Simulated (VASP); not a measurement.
Crystal: TiGe.

```xyz
2
Lattice="0.0000 3.2418 3.2418 3.2418 0.0000 3.2418 3.2418 3.2418 0.0000" Properties=species:S:1:pos:R:3 pbc="T T T"
Ti    0.0000    0.0000    0.0000
Ge    1.6209    1.6209    1.6209
```

The cell comes from a database or a generator and needn't be the stable form of this composition.

```yaml
Program: VASP 6.6.1
Task: relaxation of cell and atoms
Functional: PBEsol
Potentials_or_basis: VASP PAW PBE potentials, release 64 (Ti_sv, Ge_d)
Cutoff: 600 eV
k_mesh: 6 × 6 × 6
Occupations: gaussian, width 0.1 eV
Spin: no spin polarisation
```

At the start: pressure -11.5 GPa; volume 34.07 Å³/atom.

Q: Where does the relaxation end?

A: Over 3 steps the energy falls by 493.3 meV/atom and the volume is 23.87 Å³/atom (-29.9 %); space group F-43m (No. 216, to 0.05 Å).

The path:
| step | energy change (eV) | largest force (eV/Å) | pressure (GPa) | volume (Å³) |
| --- | --- | --- | --- | --- |
| 1 | 0.0000 | 0.0000 | -11.52 | 68.14 |
| 2 | -0.9815 | 0.0000 | 1.57 | 46.72 |
| 3 | -0.9866 | 0.0000 | 0.06 | 47.74 |

Final structure:
```xyz
2
Lattice="0.0000 2.8793 2.8793 2.8793 0.0000 2.8793 2.8793 2.8793 0.0000" Properties=species:S:1:pos:R:3 pbc="T T T"
Ti    0.0000    0.0000    0.0000
Ge    1.4397    1.4397    1.4397
```

Caveat: the volume moved by over 15 % at a fixed basis, so the end points are rough; the PAW data sets were made with another functional, which shifts forces and pressure a little; the relaxation stopped at a loose force limit of 0.05 eV/Å, so its end isn't a converged minimum.

Run time: the PBEsol cell relaxation behind this (2 atoms in its input) took 84 s on one MPI rank of Intel Xeon Platinum 8488C (Sapphire Rapids). Command: `mpirun -np 1 vasp_std > vasp.out`. The host was shared, so the time is rough.
